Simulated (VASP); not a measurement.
# RuN2 (P-3m1) in VASP: single point with PBEsol

Aim: the single point of RuN2 with PBEsol.

All numbers are computed with VASP 6.6.1; they aren't measurements. Logs are shortened: lines on timing, memory, paths and dates and some standing lists are left out, and cuts for length are marked.

## Step 1: The cell of the first run

Symmetry: P-3m1, No. 164, trigonal system. Conventional cell: a = 3.014 Å, b = 3.014 Å, c = 4.963 Å, α = 90.00°, β = 90.00°, γ = 120.00°. Within 2.6 Å of Ru (site symmetry -3m) lie 6 N at 1.98 Å. Within 2.6 Å of N (site symmetry 3m) lie 3 Ru at 1.98 Å and 3 N at 2.56 Å.

## Step 2: Single point, PBEsol

The input, INCAR:

```
SYSTEM = RuN2
ALGO = Normal
EDIFF = 1E-6
ENCUT = 600
GGA = PS
GGA_COMPAT = .False.
ISIF = 2
ISMEAR = 1
LASPH = .True.
LCHARG = .False.
LREAL = .False.
LWAVE = .False.
NBANDS = 19
NELM = 120
PREC = Accurate
SIGMA = 0.1
```

The input, KPOINTS:

```
k-points
0
Gamma
  8 8 5
  0 0 0
```

The input, POSCAR:

```
RuN2
1.0
    3.0136447788     -0.0000002749      0.0000000000
   -1.5068221513      2.6098930739      0.0000000000
    0.0000000000      0.0000000000      4.9634333329
Ru N
1 2
Direct
    0.0000000000      0.0000000000      0.0000000000
    0.6666666667      0.3333333333      0.8113075376
    0.3333333333      0.6666666667      0.1886924624
```

Potentials or basis: VASP PAW PBE potentials, release 64 (Ru_pv, N).

Launch:

```bash
> cat potpaw_PBE.64/Ru_pv/POTCAR potpaw_PBE.64/N/POTCAR > POTCAR
> mpirun -np 1 vasp_std > vasp.out
```

OUTCAR:

```text
SYSTEM = RuN2
   EDIFF = 1E-6
   ENCUT = 600
   GGA = PS
   ISIF = 2
   ISMEAR = 1
   LASPH = .True.
   LREAL = .False.
   NELM = 120
   PREC = Accurate

 ion  position               nearest neighbor table
   1  0.000  0.000  0.000-   2 1.98   3 1.98   2 1.98   3 1.98   2 1.98   3 1.98
   2  0.667  0.333  0.811-   1 1.98   1 1.98   1 1.98
   3  0.333  0.667  0.189-   1 1.98   1 1.98   1 1.98

  LATTYP: Found a hexagonal cell.
 ALAT       =     3.0136447788
 C/A-ratio  =     1.6469868539

  Lattice vectors:

 A1 = (   3.0136447788,  -0.0000002749,   0.0000000000)
 A2 = (  -1.5068221513,   2.6098930739,   0.0000000000)
 A3 = (   0.0000000000,   0.0000000000,   4.9634333329)

Analysis of symmetry for initial positions (statically):
=====================================================================
 Subroutine PRICEL returns:
 Original cell was already a primitive cell.

 Routine SETGRP: Setting up the symmetry group for a
 hexagonal supercell.

 Subroutine GETGRP returns: Found 12 space group operations
 (whereof 12 operations were pure point group operations)
 out of a pool of 24 trial point group operations.

The static configuration has the point symmetry D_3d.

Analysis of symmetry for dynamics (positions and initial velocities):
=====================================================================
 Subroutine PRICEL returns:
 Original cell was already a primitive cell.

 Routine SETGRP: Setting up the symmetry group for a
 hexagonal supercell.

 Subroutine GETGRP returns: Found 12 space group operations
 (whereof 12 operations were pure point group operations)
 out of a pool of 24 trial point group operations.

The dynamic configuration has the point symmetry D_3d.

 Subroutine INISYM returns: Found 12 space group operations
 (whereof 12 operations are pure point group operations),
 and found     1 'primitive' translations

----------------------------------------------------------------------------------------

                                     Primitive cell

  volume of cell :      39.0388

  direct lattice vectors                    reciprocal lattice vectors
     3.013644779 -0.000000275  0.000000000     0.331824129  0.191578710  0.000000000
    -1.506822151  2.609893074  0.000000000     0.000000035  0.383157480  0.000000000
     0.000000000  0.000000000  4.963433333     0.000000000  0.000000000  0.201473442

  length of vectors
     3.013644779  3.013644779  4.963433333     0.383157480  0.383157480  0.201473442

  position of ions in fractional coordinates (direct lattice)
     0.000000000  0.000000000  0.000000000
     0.666666667  0.333333333  0.811307538
     0.333333333  0.666666667  0.188692462

  ion indices of the primitive-cell ions
   primitive index   ion index
                 1           1
                 2           2
                 3           3

----------------------------------------------------------------------------------------

 KPOINTS: k-points

Automatic generation of k-mesh.
 Grid dimensions read from file:
 generate k-points for:    8    8    5

 Generating k-lattice:

  Cartesian coordinates                     Fractional coordinates (reciprocal lattice)
     0.041478016  0.023947339  0.000000000     0.125000000 -0.000000000  0.000000000
     0.000000004  0.047894685  0.000000000     0.000000000  0.125000000  0.000000000
     0.000000000  0.000000000  0.040294688     0.000000000  0.000000000  0.200000000

  Length of vectors
     0.047894685  0.047894685  0.040294688

  Shift w.r.t. Gamma in fractional coordinates (k-lattice)
     0.000000000  0.000000000  0.000000000

 Subroutine IBZKPT returns following result:
 ===========================================

 Found     40 irreducible k-points:

 Following reciprocal coordinates:
            Coordinates               Weight
  0.000000  0.000000  0.000000      1.000000
  0.125000 -0.000000  0.000000      6.000000
  0.250000 -0.000000  0.000000      6.000000
  0.375000 -0.000000  0.000000      6.000000
  0.500000 -0.000000  0.000000      3.000000
  0.125000  0.125000  0.000000      6.000000
[... 16 lines left out ...]
 -0.125000  0.500000  0.200000     12.000000
  0.250000  0.250000  0.200000     12.000000
 [... further k-points ...]
   k-points           NKPTS =     40   k-points in BZ     NKDIM =     40   number of bands    NBANDS=     19
   number of dos      NEDOS =    301   number of ions     NIONS =      3
   total plane-waves  NPLWV =  23040
   dimension x,y,z NGX =    24 NGY =   24 NGZ =   40
   dimension x,y,z NGXF=    48 NGYF=   48 NGZF=   80
   ions per type =               1   2
   NGX,Y,Z   is equivalent  to a cutoff of  13.24, 13.24, 13.40 a.u.
   NGXF,Y,Z  is equivalent  to a cutoff of  26.48, 26.48, 26.80 a.u.
 SYSTEM =  RuN2
   PREC   = accura    normal or accurate (medium, high low for compatibility)
   ISTART =      0    job   : 0-new  1-cont  2-samecut
   ICHARG =      2    charge: 1-file 2-atom 10-const
   ISPIN  =      1    spin polarized calculation?
   LNONCOLLINEAR =      F non collinear calculations
   LSORBIT =      F    spin-orbit coupling
   LASPH  =      T    aspherical Exc in radial PAW
   ENCUT  =  600.0 eV  44.10 Ry    6.64 a.u.   6.02  6.02  9.91*2*pi/ulx,y,z
   NELM   =    120;   NELMIN=  2; NELMDL= -5     # of ELM steps
   EDIFF  = 0.1E-05   stopping-criterion for ELM
   LREAL  =      F    real-space projection
   EDIFFG = 0.1E-04   stopping-criterion for IOM
   NSW    =      0    number of steps for IOM
   IBRION =     -1    ionic relax: 0-MD 1-quasi-New 2-CG
   NFREE  =      0    steps in history (QN), initial steepest desc. (CG)
   ISIF   =      2    stress and relaxation
   ISYM   =      2    0-nonsym 1-usesym 2-fastsym
   POTIM  = 0.5000    time-step for ionic-motion
   TEBEG  =    0.0;   TEEND  =   0.0 temperature during run
   PSTRESS=    0.0 pullay stress
   NELECT =      24.0000    total number of electrons
   NUPDOWN=      -1.0000    fix difference up-down
   EMIN   =  10.00;   EMAX   =-10.00  energy-range for DOS
   EFERMI =   0.00;   METHOD = LEGACY
   ISMEAR =     1;   SIGMA  =   0.10  broadening in eV -4-tet -1-fermi 0-gaus
   EFERMI_NEDOS =   21; number of points for ismear=-14 and -15
   IALGO  =     38    algorithm
   IMIX   =      4    mixing-type and parameters
     AMIX     =   0.40;   BMIX     =  1.00
     AMIX_MAG =   1.60;   BMIX_MAG =  1.00
  volume/ion in A,a.u.               =      13.01        87.82
  Fermi-wavevector in a.u.,A,eV,Ry     =   1.392023  2.630541 26.364372  1.937727
  Thomas-Fermi vector in A             =   2.515805
   LORBIT       =      0    0 simple, 1 ext, 2 COOP (PROOUT), +10 PAW based schemes
   GGA     = PS    functional components
   LHFCALC =     F    Hartree Fock is set to
   AEXX    =    0.0000 exact exchange contribution
   IVDW    =     0    specifies the selected vdW correction
   LEPSILON=     F    determine dielectric tensor
   LRPA    =     F    only Hartree local field effects (RPA)
 non-spin polarized calculation
 Methfessel and Paxton  Order N= 1 SIGMA  =   0.10
  energy-cutoff  :      600.00
  volume of cell :       39.04
 maximum number of plane-waves:      1322
   NGX = 13   NGY = 13   NGZ = 19

 number of electron      24.0000003 magnetization

 Free energy of the ion-electron system (eV)
  ---------------------------------------------------
  ext. energy  EPLUGINS =         0.00000000
  ---------------------------------------------------
  free energy    TOTEN  =       -23.92909271 eV

  energy without entropy =      -23.93178880  energy(sigma->0) =      -23.92999141

 E-fermi :   4.2977     XC(G=0): -10.7321

 val. band max:        4.2914280676   @ k =   0.1250   0.1250   0.0000
 cond. band min:       4.3246595587   @ k =   0.3750   0.1250   0.4000
 fundamental gap:      0.0332314911
 Fermi energy:         4.2977141939

 k-point     1 :       0.0000    0.0000    0.0000
  band No.  band energies     occupation
      1     -39.4282      2.00000
      2     -39.4282      2.00000
      3     -39.3649      2.00000
      4     -11.8899      2.00000
      5      -8.3485      2.00000
      6      -2.5061      2.00000
[... 11 lines left out ...]
     18      13.3787      0.00000
     19      14.3491      0.00000

 k-point     2 :       0.1250   -0.0000    0.0000
  band No.  band energies     occupation
      1     -39.4779      2.00000
      2     -39.4394      2.00000
      3     -39.3572      2.00000
      4     -11.5954      2.00000
      5      -8.6422      2.00000
      6      -2.2706      2.00000
[... 11 lines left out ...]
     18      13.3787      0.00000
     19      15.1908      0.00000

 k-point     3 :       0.2500   -0.0000    0.0000
  band No.  band energies     occupation
      1     -39.5965      2.00000
      2     -39.4664      2.00000
      3     -39.3387      2.00000
      4     -10.8629      2.00000
      5      -9.2018      2.00000
      6      -1.8983      2.00000
[... 11 lines left out ...]
     18      13.5715      0.00000
     19      16.5474      0.00000

 k-point     4 :       0.3750   -0.0000    0.0000
  band No.  band energies     occupation
      1     -39.7129      2.00000
      2     -39.4933      2.00000
      3     -39.3200      2.00000
      4     -10.3487      2.00000
      5      -9.2974      2.00000
      6      -2.2649      2.00000
[... 11 lines left out ...]
     18      14.6457      0.00000
     19      16.9723      0.00000

 k-point     5 :       0.5000   -0.0000    0.0000
  band No.  band energies     occupation
      1     -39.7606      2.00000
      2     -39.5043      2.00000
      3     -39.3124      2.00000
      4     -10.3711      2.00000
      5      -9.0074      2.00000
      6      -2.7118      2.00000
[... 11 lines left out ...]
     18      15.3035      0.00000
     19      15.9849      0.00000
[... 334 lines left out ...]
      2     -39.5035      2.00000
      3     -39.3256      2.00000
      4     -10.3238      2.00000
      5      -9.4854      2.00000
      6      -1.8864      2.00000
[... 11 lines left out ...]
     18      14.5911      0.00000
     19      16.9408      0.00000

 k-point    22 :       0.3750    0.1250    0.2000
  band No.  band energies     occupation
      1     -39.7342      2.00000
      2     -39.5317      2.00000
      3     -39.3125      2.00000
      4     -10.1886      2.00000
      5      -9.2378      2.00000
      6      -2.3734      2.00000
[... 11 lines left out ...]
     18      14.7577      0.00000
     19      16.7577      0.00000

 k-point    23 :      -0.1250    0.5000    0.2000
  band No.  band energies     occupation
      1     -39.7342      2.00000
      2     -39.5317      2.00000
      3     -39.3125      2.00000
      4     -10.2072      2.00000
      5      -9.2098      2.00000
      6      -2.3843      2.00000
[... 11 lines left out ...]
     18      15.3580      0.00000
     19      16.1280      0.00000

 k-point    24 :       0.2500    0.2500    0.2000
  band No.  band energies     occupation
      1     -39.6974      2.00000
      2     -39.5695      2.00000
      3     -39.3125      2.00000
      4      -9.7738      2.00000
      5      -9.6967      2.00000
      6      -1.6697      2.00000
[... 11 lines left out ...]
     18      15.1109      0.00000
     19      17.4922      0.00000

 [... further k-points ...]
[... 5 lines left out ...]
  --------------------------------------------------------------------------------------
  -------------------------------------------------------------------------------------
  Total        0.1435672      0.1435672     -0.3188811      0.0000000     -0.0000000      0.0000000
  in kB        5.8920849      5.8920849    -13.0870707      0.0000000     -0.0000000      0.0000000
  external PRESSURE =      -0.4343003 kB  Pullay stress =       0.0000000 kB

 VOLUME and BASIS-vectors are now :
 -----------------------------------------------------------------------------
  energy-cutoff  :      600.00
  volume of cell :       39.04
      direct lattice vectors                 reciprocal lattice vectors
     3.013644779 -0.000000275  0.000000000     0.331824129  0.191578710  0.000000000
    -1.506822151  2.609893074  0.000000000     0.000000035  0.383157480  0.000000000
     0.000000000  0.000000000  4.963433333     0.000000000  0.000000000  0.201473442

 POSITION                                       TOTAL-FORCE (eV/Angst)
 -----------------------------------------------------------------------------------
      0.00000      0.00000      0.00000        -0.000000     -0.000000      0.000000
      1.50682      0.86996      4.02687         0.000000      0.000000     -0.012853
      0.00000      1.73993      0.93656        -0.000000     -0.000000      0.012853
 -----------------------------------------------------------------------------------
    total drift:                               -0.000000      0.000000      0.000000

  FREE ENERGIE OF THE ION-ELECTRON SYSTEM (eV)
  ---------------------------------------------------
  free  energy   TOTEN  =       -23.9290927106 eV

  energy  without entropy=      -23.9317888027  energy(sigma->0) =      -23.92999141
```

It used 29 s of CPU time on 1 thread of Intel Xeon 8481C, on a shared host.

Results:

```
Free energy            : -23.9291 eV
Pressure               : 0.0 GPa
Largest force          : 0.013 eV/Å
Band gap on the k mesh : zero (bands 12 and 13 overlap by 1.31 eV)
```

Forces on the atoms (eV/Å):
```
Ru   0.000  0.000  0.000
N    0.000  0.000 -0.013
N    0.000  0.000  0.013
```

Stress tensor (GPa, compression positive):
```
 0.59  0.00  0.00
 0.00  0.59  0.00
 0.00  0.00 -1.31
```

Caveat: an empty level that is flat over the whole mesh can mark a ghost state of the potentials, or a narrow d or f band; the PAW data sets were made with another functional, which shifts forces and pressure a little.

The gap in the log of VASP goes by the Fermi energy; the results here count the filled bands.